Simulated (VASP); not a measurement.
Output of a VASP run:

**OUTCAR**
```
 ion  position               nearest neighbor table
   1  0.000  0.000  0.000-   3 2.50   4 2.50   5 2.51   6 2.51   5 2.51   6 2.51
   2  0.500  0.500  0.500-   5 2.50   6 2.50   3 2.51   4 2.51   3 2.51   4 2.51
   3  0.224  0.363  0.000-   1 2.50   2 2.51   2 2.51   4 2.85   4 3.29   5 3.48   5 3.48   5 3.48
                             5 3.48   6 3.61   6 3.61   6 3.61   6 3.61
   4  0.776  0.637  0.000-   1 2.50   2 2.51   2 2.51   3 2.85   3 3.29   6 3.48   6 3.48   6 3.48
                             6 3.48   5 3.61   5 3.61   5 3.61   5 3.61
   5  0.724  0.137  0.500-   2 2.50   1 2.51   1 2.51   6 2.85   6 3.29   3 3.48   3 3.48   3 3.48
                             3 3.48   4 3.61   4 3.61   4 3.61   4 3.61
   6  0.276  0.863  0.500-   2 2.50   1 2.51   1 2.51   5 2.85   5 3.29   4 3.48   4 3.48   4 3.48
                             4 3.48   3 3.61   3 3.61   3 3.61   3 3.61
  LATTYP: Found a simple orthorhombic cell.
 ALAT       =     3.7969710000
 B/A-ratio  =     1.3534917702
 C/A-ratio  =     1.6112619770
 Subroutine PRICEL returns:
 Original cell was already a primitive cell.
 Subroutine GETGRP returns: Found  8 space group operations
The static configuration has the point symmetry C_2h.
 The point group associated with its full space group is D_2h.
The dynamic configuration has the point symmetry C_2h.
 Subroutine INISYM returns: Found  8 space group operations
 Subroutine IBZKPT returns following result:
 Found     12 irreducible k-points:

 Following reciprocal coordinates:
            Coordinates               Weight
  0.000000  0.000000  0.000000      1.000000
  0.333333  0.000000  0.000000      2.000000
  0.000000  0.333333  0.000000      2.000000
  0.333333  0.333333  0.000000      4.000000
  0.000000  0.000000  0.250000      2.000000
  0.333333  0.000000  0.250000      4.000000
  0.000000  0.333333  0.250000      4.000000
  0.333333  0.333333  0.250000      8.000000
  0.000000  0.000000  0.500000      1.000000
  0.333333  0.000000  0.500000      2.000000
  0.000000  0.333333  0.500000      2.000000
  0.333333  0.333333  0.500000      4.000000
   k-points           NKPTS =     12   k-points in BZ     NKDIM =     12   number of bands    NBANDS=     24
   number of dos      NEDOS =    301   number of ions     NIONS =      6
   total plane-waves  NPLWV =  25920
   dimension x,y,z NGX =    30 NGY =   36 NGZ =   24
   dimension x,y,z NGXF=    60 NGYF=   72 NGZF=   48
   ions per type =               2   4
   PREC   = accura    normal or accurate (medium, high low for compatibility)
   ISTART =      0    job   : 0-new  1-cont  2-samecut
   ICHARG =      2    charge: 1-file 2-atom 10-const
   ISPIN  =      1    spin polarized calculation?
   LNONCOLLINEAR =      F non collinear calculations
   LSORBIT =      F    spin-orbit coupling
   INIWAV =      1    electr: 0-lowe 1-rand  2-diag
   ENCUT  =  300.0 eV  22.05 Ry    4.70 a.u.   7.26  8.64  5.36*2*pi/ulx,y,z
   NELM   =    100;   NELMIN=  2; NELMDL= -5     # of ELM steps
   EDIFF  = 0.1E-05   stopping-criterion for ELM
   LREAL  =      F    real-space projection
   NLSPLINE    = F    spline interpolate recip. space projectors
   LMAXMIX     =    4 max onsite mixed and CHGCAR
   VOSKOWN=      0    Vosko Wilk Nusair interpolation
   EDIFFG = 0.1E-04   stopping-criterion for IOM
   NSW    =      0    number of steps for IOM
   NBLOCK =      1;   KBLOCK =      1    inner block; outer block
   IBRION =     -1    ionic relax: 0-MD 1-quasi-New 2-CG
   NFREE  =      0    steps in history (QN), initial steepest desc. (CG)
   ISIF   =      2    stress and relaxation
   ISYM   =      2    0-nonsym 1-usesym 2-fastsym
   TEIN   =    0.0    initial temperature
   TEBEG  =    0.0;   TEEND  =   0.0 temperature during run
   SMASS  =  -3.00    Nose mass-parameter (am)
   PSTRESS=    0.0 pullay stress
   NELECT =      40.0000    total number of electrons
   EFERMI =   0.00;   METHOD = LEGACY
   ISMEAR =    -1;   SIGMA  =   0.10  broadening in eV -4-tet -1-fermi 0-gaus
   IALGO  =     38    algorithm
   LDIAG  =      T    sub-space diagonalisation (order eigenvalues)
   IMIX   =      4    mixing-type and parameters
     AMIX     =   0.40;   BMIX     =  1.00
     AMIX_MAG =   1.60;   BMIX_MAG =  1.00
     AMIN     =   0.10
   GGA     = PS    functional components
...
```

OSZICAR:
```
       N       E                     dE             d eps       ncg     rms          rms(c)
DAV:   1     0.219556515881E+03    0.21956E+03   -0.11660E+04   576   0.988E+02
DAV:   2    -0.111233815046E+02   -0.23068E+03   -0.22663E+03   576   0.293E+02
DAV:   3    -0.347541247652E+02   -0.23631E+02   -0.23291E+02   848   0.915E+01
DAV:   4    -0.354298846129E+02   -0.67576E+00   -0.67505E+00   744   0.176E+01
DAV:   5    -0.354532141883E+02   -0.23330E-01   -0.23320E-01   848   0.302E+00    0.185E+01
DAV:   6    -0.404363776129E+02   -0.49832E+01   -0.60740E+01   880   0.906E+01    0.253E+01
DAV:   7    -0.336263890039E+02    0.68100E+01   -0.39866E+01   864   0.909E+01    0.912E+00
DAV:   8    -0.336388979196E+02   -0.12509E-01   -0.29286E+00   640   0.911E+00    0.477E+00
DAV:   9    -0.335136423135E+02    0.12526E+00   -0.53807E-01   840   0.892E+00    0.267E+00
DAV:  10    -0.335127278184E+02    0.91450E-03   -0.22257E-02   752   0.111E+00    0.974E-01
DAV:  11    -0.335096223878E+02    0.31054E-02   -0.17327E-02   912   0.148E+00    0.290E-01
DAV:  12    -0.335096695918E+02   -0.47204E-04   -0.56235E-04   680   0.170E-01    0.543E-02
DAV:  13    -0.335096678385E+02    0.17533E-05   -0.25858E-05   856   0.434E-02    0.426E-02
DAV:  14    -0.335096683171E+02   -0.47863E-06   -0.12587E-05   784   0.429E-02    0.647E-03
DAV:  15    -0.335096680076E+02    0.30949E-06   -0.14071E-06   464   0.169E-02
   1 F= -.33509668E+02 E0= -.33491333E+02  d E =-.366706E-01
```

OUTCAR:
```
------------------------ aborting loop because EDIFF is reached ----------------------------------------
  FORCE on cell =-STRESS in cart. coord.  units (eV):
  Direction    XX          YY          ZZ          XY          YZ          ZX
  --------------------------------------------------------------------------------------
  Total        2.3696396      2.1038477      1.8715283     -0.0000000      0.0000000      0.0000000
  in kB       31.8023537     28.2352251     25.1173239     -0.0000000      0.0000000      0.0000000
  external PRESSURE =      28.3849676 kB  Pullay stress =       0.0000000 kB
  volume of cell :      119.38
      direct lattice vectors                 reciprocal lattice vectors
     5.139169000  0.000000000  0.000000000     0.194583988  0.000000000  0.000000000
     0.000000000  6.117915000  0.000000000     0.000000000  0.163454379  0.000000000
     0.000000000  0.000000000  3.796971000     0.000000000  0.000000000  0.263367827
 POSITION                                       TOTAL-FORCE (eV/Angst)
 -----------------------------------------------------------------------------------
      0.00000      0.00000      0.00000        -0.000000     -0.000000      0.000000
      2.56958      3.05896      1.89849        -0.000000     -0.000000      0.000000
      1.15287      2.21952      0.00000         0.185008     -0.188909     -0.000000
      3.98630      3.89840      0.00000        -0.185008      0.188909      0.000000
      3.72245      0.83944      1.89849         0.185008      0.188909     -0.000000
      1.41671      5.27848      1.89849        -0.185008     -0.188909      0.000000
 -----------------------------------------------------------------------------------
    total drift:                               -0.000000      0.000000      0.000000
  FREE ENERGIE OF THE ION-ELECTRON SYSTEM (eV)
  ---------------------------------------------------
  free  energy   TOTEN  =       -33.5096680076 eV

  energy  without entropy=      -33.4729973784  energy(sigma->0) =      -33.49133269
```
(Selected blocks of OUTCAR.)

### POSCAR
```
FeTe2
1
    5.1391690000     0.0000000000     0.0000000000
    0.0000000000     6.1179150000     0.0000000000
    0.0000000000     0.0000000000     3.7969710000
Fe Te
2 4
Direct
  0.0000000000   0.0000000000   0.0000000000
  0.5000000000   0.5000000000   0.5000000000
  0.2243300000   0.3627900000   0.0000000000
  0.7756700000   0.6372100000   0.0000000000
  0.7243300000   0.1372100000   0.5000000000
  0.2756700000   0.8627900000   0.5000000000
```

Task: Write an INCAR and KPOINTS that could have produced this output.

Result: Several could match; the one computed here: the input of the run itself, PBEsol GGA, plane waves, VASP's PBE PAW potentials (set 64).

INCAR:
```
ALGO  =  Normal
EDIFF  =  1E-6
ENCUT  =  300
GGA  =  PS
ISIF  =  2
ISMEAR  =  -1
LASPH  =  .TRUE.
LCHARG  =  .FALSE.
LMAXMIX  =  4
LREAL  =  .FALSE.
LWAVE  =  .FALSE.
NELM  =  100
PREC  =  Accurate
SIGMA  =  0.1
SYSTEM  =  FeTe2
```

File KPOINTS:
```
Automatic
0
Gamma
  3 3 4
```

POTCAR, in this order: Fe Te (PBE.64 set). Program: vasp_std.

At this cut-off the stress carries a Pulay error, which pulls relaxed volumes low.

The structure comes from a computed database's FeTe2 entry (Pnnm); how it stands against other phases isn't given here. The cell was not relaxed at this level, and its volume differs by -5.9 % from the start's. The k-mesh is coarse (spacing up to 0.41 per Å, 2π included), so the numbers may not be converged in it. The run is not spin-polarised, so no magnetic state was tried.
